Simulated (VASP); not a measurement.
# ScGaCl6 (P1) in VASP: single point with PBEsol

Aim: the single point of ScGaCl6 with PBEsol.

Program: VASP 6.6.1. These are calculated values, not measurements. Logs are shortened: lines on timing, memory, paths and dates and some standing lists are left out, and cuts for length are marked.

## Step 1: The cell of the first run

The typed cell holds 8 atoms: a = 7.632 Å, b = 7.673 Å, c = 7.799 Å, α = 113.96°, β = 112.80°, γ = 113.15°.

## Step 2: Single point, PBEsol

INCAR

```
ALGO = Normal
EDIFF = 1E-6
ENCUT = 520
GGA = PS
ISIF = 2
ISMEAR = -1
LASPH = T
LCHARG = F
LREAL = F
LWAVE = F
NBANDS = 43
NELM = 100
PREC = Accurate
SIGMA = 0.05
```

KPOINTS

```
k-points
0
Gamma
  4 4 4
```

POSCAR

```
ScGaCl6
1.0
    6.3746324350      3.6816465137      2.0133437707
   -6.3985642140      3.7520430995      1.9625215231
    0.0474238458     -7.5055612961      2.1197101386
Sc Ga Cl
1 1 6
Direct
    0.4954322694      0.4975396702      0.4989186052
   -0.0047272913     -0.0023255633     -0.0010114858
    1.0593561459      0.3179534462      0.3192430448
    0.3125364675      1.0589288919      0.3124748406
    0.3233945530      0.3250997237      1.0742856466
   -0.0684993659      0.6774362561      0.6787774684
    0.6780018028     -0.0638407906      0.6853713765
    0.6672554729      0.6700317007     -0.0764524540
```

Potentials or basis: VASP PAW PBE potentials, release 64 (Sc_sv, Ga_d, Cl).

Started as:

```
> cat potpaw_PBE.64/Sc_sv/POTCAR potpaw_PBE.64/Ga_d/POTCAR potpaw_PBE.64/Cl/POTCAR > POTCAR
> mpirun -np 1 vasp_std > vasp.out
```

OUTCAR:

```text
EDIFF = 1E-6
   ENCUT = 520
   GGA = PS
   ISIF = 2
   ISMEAR = -1
   LASPH = T
   LREAL = F
   NELM = 100
   PREC = Accurate

 ion  position               nearest neighbor table
   1  0.495  0.498  0.499-   6 2.48   4 2.48   5 2.48   8 2.48   7 2.48   3 2.48   2 3.05   2 3.05

   2  0.995  0.998  0.999-   3 2.37   8 2.38   5 2.38   7 2.38   6 2.38   4 2.38   1 3.05   1 3.05

   3  0.059  0.318  0.319-   2 2.37   1 2.48
   4  0.313  0.059  0.312-   2 2.38   1 2.48
   5  0.323  0.325  0.074-   2 2.38   1 2.48
   6  0.932  0.677  0.679-   2 2.38   1 2.48
   7  0.678  0.936  0.685-   2 2.38   1 2.48
   8  0.667  0.670  0.924-   2 2.38   1 2.48

  LATTYP: Found a triclinic cell.
 ALAT       =     8.5409171495
 B/A-ratio  =     1.4955644126
 C/A-ratio  =     0.7137458763
 COS(alpha) =     0.0078969660
 COS(beta)  =     0.4920511249
 COS(gamma) =     0.7562918898

  Lattice vectors:

 A1 = (   6.4220562808,  -3.8239147824,   4.1330539093)
 A2 = (  12.7731966490,  -0.0703965858,   0.0508222476)
 A3 = (   0.0234920668,  -0.0718716829,   6.0955754324)

Analysis of symmetry for initial positions (statically):
=====================================================================
 Subroutine PRICEL returns:
 Original cell was already a primitive cell.

 Routine SETGRP: Setting up the symmetry group for a
 triclinic supercell.

 Subroutine GETGRP returns: Found  1 space group operations
 (whereof  1 operations were pure point group operations)
 out of a pool of  2 trial point group operations.

The static configuration has the point symmetry C_1 .

Analysis of symmetry for dynamics (positions and initial velocities):
=====================================================================
 Subroutine PRICEL returns:
 Original cell was already a primitive cell.

 Routine SETGRP: Setting up the symmetry group for a
 triclinic supercell.

 Subroutine GETGRP returns: Found  1 space group operations
 (whereof  1 operations were pure point group operations)
 out of a pool of  2 trial point group operations.

The dynamic configuration has the point symmetry C_1 .

 Subroutine INISYM returns: Found  1 space group operations
 (whereof  1 operations are pure point group operations),
 and found     1 'primitive' translations

----------------------------------------------------------------------------------------

                                     Primitive cell

  volume of cell :     291.2056

  direct lattice vectors                    reciprocal lattice vectors
     6.374632435  3.681646514  2.013343771     0.077893646  0.046895285  0.164306155
    -6.398564214  3.752043099  1.962521523    -0.078691121  0.046073600  0.164899937
     0.047423846 -7.505561296  2.119710139    -0.001129243 -0.087199075  0.163029626

  length of vectors
     7.631776521  7.672740198  7.799286535     0.187784718  0.188433167  0.184888109

  position of ions in fractional coordinates (direct lattice)
     0.495432269  0.497539670  0.498918605
     0.995272709  0.997674437  0.998988514
     0.059356146  0.317953446  0.319243045
     0.312536468  0.058928892  0.312474841
     0.323394553  0.325099724  0.074285647
     0.931500634  0.677436256  0.678777468
     0.678001803  0.936159209  0.685371377
     0.667255473  0.670031701  0.923547546

  ion indices of the primitive-cell ions
   primitive index   ion index
                 1           1
                 2           2
                 3           3
                 4           4
                 5           5
                 6           6
                 7           7
                 8           8

----------------------------------------------------------------------------------------

 KPOINTS: k-points

Automatic generation of k-mesh.
 Grid dimensions read from file:
 generate k-points for:    4    4    4

 Generating k-lattice:

  Cartesian coordinates                     Fractional coordinates (reciprocal lattice)
     0.019473412  0.011723821  0.041076539     0.250000000 -0.000000000  0.000000000
    -0.019672780  0.011518400  0.041224984     0.000000000  0.250000000  0.000000000
    -0.000282311 -0.021799769  0.040757407     0.000000000  0.000000000  0.250000000

  Length of vectors
     0.046946180  0.047108292  0.046222027

  Shift w.r.t. Gamma in fractional coordinates (k-lattice)
     0.000000000  0.000000000  0.000000000

 Subroutine IBZKPT returns following result:
 ===========================================

 Found     36 irreducible k-points:

 Following reciprocal coordinates:
            Coordinates               Weight
  0.000000  0.000000  0.000000      1.000000
  0.250000 -0.000000  0.000000      2.000000
  0.500000 -0.000000  0.000000      1.000000
 -0.000000  0.250000  0.000000      2.000000
  0.250000  0.250000  0.000000      2.000000
  0.500000  0.250000  0.000000      2.000000
[... 16 lines left out ...]
 -0.000000 -0.250000  0.250000      2.000000
  0.250000 -0.250000  0.250000      2.000000
 [... further k-points ...]
   k-points           NKPTS =     36   k-points in BZ     NKDIM =     36   number of bands    NBANDS=     43
   number of dos      NEDOS =    301   number of ions     NIONS =      8
   total plane-waves  NPLWV = 216000
   dimension x,y,z NGX =    60 NGY =   60 NGZ =   60
   dimension x,y,z NGXF=   120 NGYF=  120 NGZF=  120
   ions per type =               1   1   6
   NGX,Y,Z   is equivalent  to a cutoff of  13.07, 13.00, 12.79 a.u.
   NGXF,Y,Z  is equivalent  to a cutoff of  26.14, 26.00, 25.58 a.u.
 SYSTEM =  unknown system
   PREC   = accura    normal or accurate (medium, high low for compatibility)
   ISTART =      0    job   : 0-new  1-cont  2-samecut
   ICHARG =      2    charge: 1-file 2-atom 10-const
   ISPIN  =      1    spin polarized calculation?
   LNONCOLLINEAR =      F non collinear calculations
   LSORBIT =      F    spin-orbit coupling
   LASPH  =      T    aspherical Exc in radial PAW
   ENCUT  =  520.0 eV  38.22 Ry    6.18 a.u.  14.19 14.27 14.50*2*pi/ulx,y,z
   NELM   =    100;   NELMIN=  2; NELMDL= -5     # of ELM steps
   EDIFF  = 0.1E-05   stopping-criterion for ELM
   LREAL  =      F    real-space projection
   EDIFFG = 0.1E-04   stopping-criterion for IOM
   NSW    =      0    number of steps for IOM
   IBRION =     -1    ionic relax: 0-MD 1-quasi-New 2-CG
   NFREE  =      0    steps in history (QN), initial steepest desc. (CG)
   ISIF   =      2    stress and relaxation
   ISYM   =      2    0-nonsym 1-usesym 2-fastsym
   POTIM  = 0.5000    time-step for ionic-motion
   TEBEG  =    0.0;   TEEND  =   0.0 temperature during run
   PSTRESS=    0.0 pullay stress
   NELECT =      66.0000    total number of electrons
   NUPDOWN=      -1.0000    fix difference up-down
   EMIN   =  10.00;   EMAX   =-10.00  energy-range for DOS
   EFERMI =   0.00;   METHOD = LEGACY
   ISMEAR =    -1;   SIGMA  =   0.05  broadening in eV -4-tet -1-fermi 0-gaus
   EFERMI_NEDOS =   21; number of points for ismear=-14 and -15
   IALGO  =     38    algorithm
   IMIX   =      4    mixing-type and parameters
     AMIX     =   0.40;   BMIX     =  1.00
     AMIX_MAG =   1.60;   BMIX_MAG =  1.00
  volume/ion in A,a.u.               =      36.40       245.64
  Fermi-wavevector in a.u.,A,eV,Ry     =   0.998136  1.886203 13.555140  0.996275
  Thomas-Fermi vector in A             =   2.130339
   LORBIT       =      0    0 simple, 1 ext, 2 COOP (PROOUT), +10 PAW based schemes
   GGA     = PS    functional components
   LHFCALC =     F    Hartree Fock is set to
   AEXX    =    0.0000 exact exchange contribution
   IVDW    =     0    specifies the selected vdW correction
   LEPSILON=     F    determine dielectric tensor
   LRPA    =     F    only Hartree local field effects (RPA)
 non-spin polarized calculation
  energy-cutoff  :      520.00
  volume of cell :      291.21
 maximum number of plane-waves:      7868
 NGX is ok and might be reduce to    60
   NGX = 29   NGY = 29   NGZ = 29

 number of electron      65.9999997 magnetization

 Free energy of the ion-electron system (eV)
  ---------------------------------------------------
  ext. energy  EPLUGINS =         0.00000000
  ---------------------------------------------------
  free energy    TOTEN  =       -34.26074017 eV

  energy without entropy =      -34.26074017  energy(sigma->0) =      -34.26074017

 E-fermi :  -1.1540     XC(G=0):  -6.5715

 val. band max:       -2.4449110713   @ k =   0.0000   0.0000   0.0000
 cond. band min:       0.8432380158   @ k =   0.0000   0.0000   0.0000
 fundamental gap:      3.2881490871
 Fermi energy:        -1.1540035322

 k-point     1 :       0.0000    0.0000    0.0000
  band No.  band energies     occupation
      1     -50.5424      2.00000
      2     -29.3365      2.00000
      3     -29.2418      2.00000
      4     -29.2417      2.00000
      5     -16.5963      2.00000
      6     -16.4592      2.00000
[... 35 lines left out ...]
     42       5.7934      0.00000
     43       5.9812      0.00000

 k-point     2 :       0.2500   -0.0000    0.0000
  band No.  band energies     occupation
      1     -50.5424      2.00000
      2     -29.3371      2.00000
      3     -29.2418      2.00000
      4     -29.2417      2.00000
      5     -16.4914      2.00000
      6     -16.4468      2.00000
[... 35 lines left out ...]
     42       5.6805      0.00000
     43       6.0466      0.00000

 k-point     3 :       0.5000   -0.0000    0.0000
  band No.  band energies     occupation
      1     -50.5424      2.00000
      2     -29.3378      2.00000
      3     -29.2418      2.00000
      4     -29.2417      2.00000
      5     -16.4351      2.00000
      6     -16.4267      2.00000
[... 919 lines left out ...]
      6     -16.4574      2.00000
[... 35 lines left out ...]
     42       5.6492      0.00000
     43       5.8741      0.00000

 k-point    24 :       0.2500   -0.2500    0.2500
  band No.  band energies     occupation
      1     -50.5424      2.00000
      2     -29.3371      2.00000
      3     -29.2418      2.00000
      4     -29.2417      2.00000
      5     -16.4878      2.00000
      6     -16.4488      2.00000
[... 35 lines left out ...]
     42       5.6005      0.00000
     43       6.1112      0.00000

 [... further k-points ...]

------------------------ aborting loop because EDIFF is reached ----------------------------------------

  FORCE on cell =-STRESS in cart. coord.  units (eV):
  Direction    XX          YY          ZZ          XY          YZ          ZX
  --------------------------------------------------------------------------------------
  -------------------------------------------------------------------------------------
  Total        0.0472622      0.0615453     -0.0020067      0.0086390      0.0005606     -0.0051857
  in kB        0.2600309      0.3386148     -0.0110409      0.0475307      0.0030844     -0.0285312
  external PRESSURE =       0.1958683 kB  Pullay stress =       0.0000000 kB

 VOLUME and BASIS-vectors are now :
 -----------------------------------------------------------------------------
  energy-cutoff  :      520.00
  volume of cell :      291.21
      direct lattice vectors                 reciprocal lattice vectors
     6.374632435  3.681646514  2.013343771     0.077893646  0.046895285  0.164306155
    -6.398564214  3.752043099  1.962521523    -0.078691121  0.046073600  0.164899937
     0.047423846 -7.505561296  2.119710139    -0.001129243 -0.087199075  0.163029626

 POSITION                                       TOTAL-FORCE (eV/Angst)
 -----------------------------------------------------------------------------------
     -0.00168     -0.05387      3.03147        -0.000687     -0.000264      0.000587
      0.00819     -0.09041      6.07935         0.001781      0.000721     -0.001079
     -1.64093     -0.98459      1.42020        -0.017656     -0.011151     -0.012857
      1.63006     -0.97355      1.40725         0.018257     -0.011248     -0.011231
     -0.01513      1.85286      1.44658        -0.000523      0.021372     -0.011172
      1.63555      0.87662      4.64373         0.017122      0.010532      0.012428
     -1.63556      0.86458      4.65507        -0.018558      0.011678      0.011639
      0.01007     -1.96116      4.61602         0.000263     -0.021640      0.011685
 -----------------------------------------------------------------------------------
    total drift:                                0.000542      0.000490     -0.000006

  FREE ENERGIE OF THE ION-ELECTRON SYSTEM (eV)
  ---------------------------------------------------
  free  energy   TOTEN  =       -34.2607401696 eV

  energy  without entropy=      -34.2607401696  energy(sigma->0) =      -34.26074017
```

Wall time 20 min (1 thread of Intel Xeon 8259CL, shared host); peak memory 0.74 GiB.

Results:

| Quantity | Value |
| --- | --- |
| Free energy | -34.2607 eV |
| Pressure | 0.0 GPa |
| Largest force | 0.025 eV/Å |
| Band gap on the k mesh | 3.29 eV |

Forces in eV/Å, atoms in the order of the input:
```
Sc  -0.001  0.000  0.001
Ga   0.002  0.001 -0.001
Cl  -0.018 -0.011 -0.013
Cl   0.018 -0.011 -0.011
Cl  -0.001  0.021 -0.011
Cl   0.017  0.011  0.012
Cl  -0.019  0.012  0.012
Cl   0.000 -0.022  0.012
```

Caveat: the PAW data sets were made with another functional, which shifts forces and pressure a little. A k mesh can miss the band edges.
